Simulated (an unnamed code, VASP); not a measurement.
## Two plane-wave programs on SnTePbSe (an interface model) (m.n1)

```xyz
8
Lattice="4.4647 0.0000 0.0000 0.0000 4.4647 0.0000 0.0000 0.0000 12.6179" Properties=species:S:1:pos:R:3 pbc="T T T"
Pb    0.0000    0.0000    0.0000
Pb    2.2324    2.2324    3.1004
Se    2.2324    2.2324    0.0000
Se    0.0000    0.0000    3.1004
Sn    0.0000    0.0000    6.2008
Sn    2.2324    2.2324    9.4093
Te    2.2324    2.2324    6.2008
Te    0.0000    0.0000    9.4093
```

Alike in both runs: task single point; functional PBE; k mesh 6 × 6 × 2; occupations gaussian, width 0.05 eV; no spin polarisation.

|  | VASP | unnamed code |
| --- | --- | --- |
| version | VASP 6.6.1 | unnamed code |
| potentials or method | VASP PAW PBE potentials, release 64 (Pb_d, Se, Sn_d, Te) | scalar-relativistic, plane waves, PAW |
| plane-wave cutoff (eV) | 520 | 420 |
| valence electrons in the cell | 80 | 120 |

|  | VASP | unnamed code | unnamed code less VASP |
| --- | --- | --- | --- |
| gap on the k mesh at the Fermi level (eV) | 0.15 | 0.15 | -0.001 |
| least direct gap on the mesh (eV) | 0.15 | 0.15 | -0.001 |
| pressure (GPa) | 0.2 | 0.2 | +0.02 |
| largest component of the traceless stress (GPa) | 0.50 | 0.50 | +0.003 |
| rms of the force components (eV/Å) | 0.179 | 0.179 | +0.0002 |

Atom by atom the forces differ by 0.000 eV/Å (rms over components). The functional is the same, so the differences come from potentials, cutoffs and numerics. The two sets of potentials don't hold the same shells in valence.

Caveats: spin-orbit coupling is left out, which as a rule narrows the gap of such compounds by several tenths of an eV.

Cost of the runs:

- unnamed code: 11 s of wall time on 4 threads of an Intel Xeon at 2.7 GHz, started by `dft run input.yaml --threads 4 --pin off --max-ram 10240MiB --backend cpu --events-out ev --progress --plain --runs-dir out`.

Each run was timed once on a shared host, so it is rough. A run may also have computed things that aren't shown. The unnamed code was a development build.
